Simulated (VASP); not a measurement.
A convergence study with VASP on WSe2 (2H layered): one setting is varied, all else stays as given below, so the limit is that of these other settings.

```
CELL_PARAMETERS angstrom
      1.64000    -2.84056     0.00000
      1.64000     2.84056     0.00000
      0.00000     0.00000    12.96000
ATOMIC_POSITIONS crystal
  W  0.33333 0.66667 0.25000
  W  0.66667 0.33333 0.75000
  Se 0.33333 0.66667 0.87900
  Se 0.66667 0.33333 0.37900
  Se 0.66667 0.33333 0.12100
  Se 0.33333 0.66667 0.62100
```

Computed with PBEsol GGA, VASP's PBE PAW potentials (set 64) (plane waves; VASP). The tightest run used: 550 eV cut-off, 17×17×4 Γ-centred mesh, Gaussian smearing of 0.050 eV, potentials W_sv Se.

| setting | E (eV/atom) | pressure (GPa) | largest force (eV/Å) | irreducible k-points |
|---|---|---|---|---|
| 1×1×1 mesh | -4.2677 | 23.42 | 3.848 | 1 |
| 2×2×1 mesh | -7.3811 | 2.82 | 0.184 | 2 |
| 3×3×1 mesh | -7.7364 | 0.29 | 0.299 | 3 |

Question: These are the cheaper rows. Estimate the results at 17×17×4 mesh, and how far the last row shown lies from them.

Answer: 
```
quantity              tightest run  last row shown is off by
--------------------  ------------  ------------------------
E (eV/atom)                -7.7577                    0.0213
pressure (GPa)                0.11                      0.19
largest force (eV/Å)         0.017                     0.282
```

The compound is WSe2 in the 2H layered structure. The cell was not relaxed at this level.
